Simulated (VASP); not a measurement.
Calculation: AM05 GGA, VASP's PBE PAW potentials (set 64) (plane waves; VASP 6.6.1).

Input for VASP

**INCAR**
```
# general
SYSTEM =TiS2
PREC   =Accurate
ENCUT  =520
LREAL  =.FALSE.
LASPH  =.TRUE.

# electronic loop
EDIFF  =1E-7
NELM   =100
ALGO   =Normal
LMAXMIX=4

# smearing
ISMEAR =1
SIGMA  =0.1

# functional
GGA    =AM

# ions
IBRION =2
NSW    =30
ISIF   =4
EDIFFG =-0.01

# output
LWAVE  =.FALSE.
LCHARG =.FALSE.
```

### POSCAR
```
TiS2
1.0
  1.6581855152  -2.8720619104   0.0000000000
  1.6581855152   2.8720619104   0.0000000000
  0.0000000000   0.0000000000   6.1485413234
Ti S
1 2
direct
  0.0000000000   0.0000000000   0.0000000000
  0.3333330000   0.6666670000   0.2294152311
  0.6666670000   0.3333330000   0.7705847689
```

### KPOINTS
```
Automatic mesh
0
Gamma
11 11 5
0 0 0
```

POTCAR, in this order: Ti_sv S (PBE.64 set). Program: vasp_std.

The resulting files:

File OUTCAR:
```
 ion  position               nearest neighbor table
   1  0.000  0.000  0.000-   2 2.38   3 2.38   3 2.38   2 2.38   3 2.38   2 2.38
   2  0.333  0.667  0.229-   1 2.38   1 2.38   1 2.38
   3  0.667  0.333  0.771-   1 2.38   1 2.38   1 2.38
  LATTYP: Found a hexagonal cell.
 ALAT       =     3.3163713332
 C/A-ratio  =     1.8539966444
 Subroutine PRICEL returns:
 Original cell was already a primitive cell.
 Subroutine GETGRP returns: Found 12 space group operations
The static configuration has the point symmetry D_3d.
The dynamic configuration has the point symmetry D_3d.
 Subroutine INISYM returns: Found 12 space group operations
 Subroutine IBZKPT returns following result:
 Found     68 irreducible k-points:

 Following reciprocal coordinates:
            Coordinates               Weight
  0.000000  0.000000  0.000000      1.000000
  0.090909 -0.000000  0.000000      6.000000
  0.181818  0.000000  0.000000      6.000000
  0.272727 -0.000000  0.000000      6.000000
  0.363636 -0.000000  0.000000      6.000000
  0.454545 -0.000000  0.000000      6.000000
  0.090909  0.090909  0.000000      6.000000
  0.181818  0.090909  0.000000     12.000000
  0.272727  0.090909  0.000000     12.000000
  0.363636  0.090909  0.000000     12.000000
  0.454545  0.090909  0.000000      6.000000
  0.181818  0.181818  0.000000      6.000000
  0.272727  0.181818  0.000000     12.000000
  0.363636  0.181818  0.000000     12.000000
  0.272727  0.272727  0.000000      6.000000
  0.363636  0.272727  0.000000      6.000000
  0.000000  0.000000  0.200000      2.000000
  0.090909 -0.000000  0.200000      6.000000
 -0.000000  0.090909  0.200000      6.000000
  0.181818  0.000000  0.200000      6.000000
  0.000000  0.181818  0.200000      6.000000
  0.272727 -0.000000  0.200000      6.000000
 -0.000000  0.272727  0.200000      6.000000
  0.363636 -0.000000  0.200000      6.000000
 -0.000000  0.363636  0.200000      6.000000
  0.454545 -0.000000  0.200000      6.000000
 -0.000000  0.454545  0.200000      6.000000
  0.090909  0.090909  0.200000     12.000000
  0.181818  0.090909  0.200000     12.000000
 -0.090909  0.272727  0.200000     12.000000
  0.272727  0.090909  0.200000     12.000000
 -0.090909  0.363636  0.200000     12.000000
  0.363636  0.090909  0.200000     12.000000
 -0.090909  0.454545  0.200000     12.000000
  0.454545  0.090909  0.200000     12.000000
  0.181818  0.181818  0.200000     12.000000
  0.272727  0.181818  0.200000     12.000000
 -0.181818  0.454545  0.200000     12.000000
  0.363636  0.181818  0.200000     12.000000
 -0.181818 -0.454545  0.200000     12.000000
   k-points           NKPTS =     68   k-points in BZ     NKDIM =     68   number of bands    NBANDS=     16
   number of dos      NEDOS =    301   number of ions     NIONS =      3
   total plane-waves  NPLWV =  37632
   dimension x,y,z NGX =    28 NGY =   28 NGZ =   48
   dimension x,y,z NGXF=    56 NGYF=   56 NGZF=   96
   ions per type =               1   2
   PREC   = accura    normal or accurate (medium, high low for compatibility)
   ISTART =      0    job   : 0-new  1-cont  2-samecut
   ICHARG =      2    charge: 1-file 2-atom 10-const
   ISPIN  =      1    spin polarized calculation?
   LNONCOLLINEAR =      F non collinear calculations
   LSORBIT =      F    spin-orbit coupling
   INIWAV =      1    electr: 0-lowe 1-rand  2-diag
   ENCUT  =  520.0 eV  38.22 Ry    6.18 a.u.   6.17  6.17 11.43*2*pi/ulx,y,z
   NELM   =    100;   NELMIN=  2; NELMDL= -5     # of ELM steps
   EDIFF  = 0.1E-06   stopping-criterion for ELM
   LREAL  =      F    real-space projection
...
```

File OSZICAR:
```
       N       E                     dE             d eps       ncg     rms          rms(c)
DAV:   1     0.211862833324E+03    0.21186E+03   -0.11946E+04  2176   0.151E+03
DAV:   2    -0.470192595104E+00   -0.21233E+03   -0.21042E+03  2336   0.383E+02
DAV:   3    -0.231010265534E+02   -0.22631E+02   -0.22111E+02  3512   0.112E+02
DAV:   4    -0.237310603757E+02   -0.63003E+00   -0.62977E+00  2784   0.192E+01
DAV:   5    -0.237569577581E+02   -0.25897E-01   -0.25896E-01  3496   0.337E+00    0.160E+01
DAV:   6    -0.212323658764E+02    0.25246E+01   -0.34296E+01  2920   0.520E+01    0.104E+01
DAV:   7    -0.205759646828E+02    0.65640E+00   -0.15305E+01  3040   0.300E+01    0.580E+00
DAV:   8    -0.204069019103E+02    0.16906E+00   -0.31882E+00  2688   0.151E+01    0.245E+00
DAV:   9    -0.203573781319E+02    0.49524E-01   -0.40192E-01  2776   0.553E+00    0.603E-01
DAV:  10    -0.203578483762E+02   -0.47024E-03   -0.21398E-02  2760   0.130E+00    0.288E-01
DAV:  11    -0.203593035095E+02   -0.14551E-02   -0.14045E-02  3144   0.923E-01    0.289E-01
DAV:  12    -0.203580897470E+02    0.12138E-02   -0.57963E-03  3040   0.588E-01    0.800E-02
DAV:  13    -0.203581070337E+02   -0.17287E-04   -0.26737E-04  2648   0.131E-01    0.302E-02
DAV:  14    -0.203580968826E+02    0.10151E-04   -0.85719E-05  3344   0.611E-02    0.137E-02
DAV:  15    -0.203580998466E+02   -0.29640E-05   -0.63864E-06  2440   0.209E-02    0.882E-03
DAV:  16    -0.203580998314E+02    0.15232E-07   -0.26075E-06  3136   0.113E-02    0.535E-03
DAV:  17    -0.203580997435E+02    0.87820E-07   -0.30388E-07  2144   0.485E-03
   1 F= -.20358100E+02 E0= -.20358091E+02  d E =-.203581E+02
       N       E                     dE             d eps       ncg     rms          rms(c)
DAV:   1    -0.203660487420E+02   -0.79489E-02   -0.79203E-01  2176   0.496E+00    0.527E-01
DAV:   2    -0.203680962846E+02   -0.20475E-02   -0.48193E-02  2384   0.170E+00    0.385E-01
DAV:   3    -0.203674309588E+02    0.66533E-03   -0.74228E-03  2952   0.762E-01    0.169E-01
DAV:   4    -0.203673082297E+02    0.12273E-03   -0.99536E-04  2592   0.212E-01    0.133E-01
DAV:   5    -0.203672782741E+02    0.29956E-04   -0.29288E-04  2600   0.140E-01    0.309E-02
DAV:   6    -0.203672770350E+02    0.12391E-05   -0.26168E-05  2584   0.395E-02    0.132E-02
DAV:   7    -0.203672770194E+02    0.15611E-07   -0.36575E-06  2696   0.145E-02    0.379E-03
DAV:   8    -0.203672767977E+02    0.22168E-06   -0.12164E-06  2624   0.844E-03    0.293E-03
DAV:   9    -0.203672767720E+02    0.25739E-07   -0.80479E-08  1336   0.254E-03
   2 F= -.20367277E+02 E0= -.20367275E+02  d E =-.917703E-02
       N       E                     dE             d eps       ncg     rms          rms(c)
DAV:   1    -0.203685481395E+02   -0.12713E-02   -0.46183E-01  2176   0.379E+00    0.409E-01
DAV:   2    -0.203697681423E+02   -0.12200E-02   -0.28240E-02  2344   0.130E+00    0.293E-01
DAV:   3    -0.203693735924E+02    0.39455E-03   -0.45150E-03  2968   0.586E-01    0.126E-01
DAV:   4    -0.203692998224E+02    0.73770E-04   -0.58564E-04  2552   0.164E-01    0.102E-01
DAV:   5    -0.203692815903E+02    0.18232E-04   -0.17523E-04  2592   0.107E-01    0.235E-02
DAV:   6    -0.203692807638E+02    0.82643E-06   -0.16486E-05  2576   0.313E-02    0.106E-02
DAV:   7    -0.203692807081E+02    0.55718E-07   -0.23038E-06  2704   0.118E-02    0.316E-03
DAV:   8    -0.203692805584E+02    0.14968E-06   -0.72919E-07  2616   0.658E-03    0.237E-03
DAV:   9    -0.203692805412E+02    0.17264E-07   -0.47138E-08  1216   0.195E-03
   3 F= -.20369281E+02 E0= -.20369304E+02  d E =-.111808E-01
       N       E                     dE             d eps       ncg     rms          rms(c)
DAV:   1    -0.203867710723E+02   -0.17491E-01   -0.77294E-01  2176   0.974E+00    0.842E-01
DAV:   2    -0.203798397809E+02    0.69313E-02   -0.14256E-01  2392   0.296E+00    0.674E-01
DAV:   3    -0.203746967837E+02    0.51430E-02   -0.48941E-02  2784   0.180E+00    0.271E-01
DAV:   4    -0.203729894050E+02    0.17074E-02   -0.75615E-03  2688   0.618E-01    0.114E-01
DAV:   5    -0.203729645265E+02    0.24879E-04   -0.49149E-04  2448   0.186E-01    0.434E-02
DAV:   6    -0.203729610601E+02    0.34664E-05   -0.61889E-05  2776   0.652E-02    0.185E-02
DAV:   7    -0.203729636246E+02   -0.25644E-05   -0.90273E-06  2488   0.265E-02    0.786E-03
DAV:   8    -0.203729645797E+02   -0.95512E-06   -0.21301E-06  2512   0.114E-02    0.217E-03
DAV:   9    -0.203729647830E+02   -0.20337E-06   -0.22054E-07  2448   0.397E-03    0.712E-04
DAV:  10    -0.203729648385E+02   -0.55434E-07   -0.79028E-08  1440   0.209E-03
   4 F= -.20372965E+02 E0= -.20372965E+02  d E =-.368430E-02
       N       E                     dE             d eps       ncg     rms          rms(c)
DAV:   1    -0.203896694031E+02   -0.16705E-01   -0.86764E-01  2176   0.103E+01    0.888E-01
DAV:   2    -0.203818542406E+02    0.78152E-02   -0.15658E-01  2376   0.310E+00    0.707E-01
DAV:   3    -0.203762263734E+02    0.56279E-02   -0.53683E-02  2784   0.189E+00    0.287E-01
DAV:   4    -0.203743259654E+02    0.19004E-02   -0.84560E-03  2696   0.656E-01    0.119E-01
DAV:   5    -0.203742968166E+02    0.29149E-04   -0.55430E-04  2432   0.197E-01    0.461E-02
DAV:   6    -0.203742929741E+02    0.38426E-05   -0.69337E-05  2800   0.688E-02    0.197E-02
DAV:   7    -0.203742955791E+02   -0.26050E-05   -0.97696E-06  2472   0.276E-02    0.842E-03
DAV:   8    -0.203742965926E+02   -0.10136E-05   -0.23497E-06  2464   0.119E-02    0.225E-03
DAV:   9    -0.203742968029E+02   -0.21028E-06   -0.23665E-07  2464   0.412E-03    0.738E-04
DAV:  10    -0.203742968606E+02   -0.57636E-07   -0.83762E-08  1448   0.217E-03
   5 F= -.20374297E+02 E0= -.20374323E+02  d E =-.501632E-02
```

File OUTCAR:
```
------------------------ aborting loop because EDIFF is reached ----------------------------------------
  FORCE on cell =-STRESS in cart. coord.  units (eV):
  Direction    XX          YY          ZZ          XY          YZ          ZX
  --------------------------------------------------------------------------------------
  Total        0.0607236      0.0607236      0.0576818      0.0000000     -0.0000000      0.0000000
  in kB        1.6612657      1.6612661      1.5780477      0.0000000     -0.0000000      0.0000000
  external PRESSURE =       1.6335265 kB  Pullay stress =       0.0000000 kB
  volume of cell :       58.56
      direct lattice vectors                 reciprocal lattice vectors
     1.674531489 -2.900374021 -0.000000000     0.298590981 -0.172391559  0.000000000
     1.674531489  2.900374021  0.000000000     0.298590981  0.172391559  0.000000000
    -0.000000000  0.000000000  6.029088870     0.000000000 -0.000000000  0.165862541
  FREE ENERGIE OF THE ION-ELECTRON SYSTEM (eV)
  ---------------------------------------------------
  free  energy   TOTEN  =       -20.3742968606 eV

  energy  without entropy=      -20.3743737963  energy(sigma->0) =      -20.37432251

 reached required accuracy - stopping structural energy minimisation
```
(Selected blocks of OUTCAR.)

CONTCAR:
```
TiS2
   1.00000000000000
     1.6745314889651657   -2.9003740210613089   -0.0000000000000000
     1.6745314889651657    2.9003740210613089    0.0000000000000000
    -0.0000000000000000    0.0000000000000000    6.0290888703533874
  Ti              S
     1     2
Direct
     0.0000000000000000    0.0000000000000000    0.0000000000000000
     0.3333330000000032    0.6666669999999968    0.2362352019080200
     0.6666669999999968    0.3333330000000032    0.7637647980919801
```

Without a dispersion term in the relaxation, distances and binding between the weakly bound layers, chains or molecules are unreliable, and so is what depends on them.

The compound is TiS2 in the 1T layered structure. This cell is one point of a volume scan, at 0.97 of the reference volume. Symmetry was kept, so distortions that lower it aren't found.
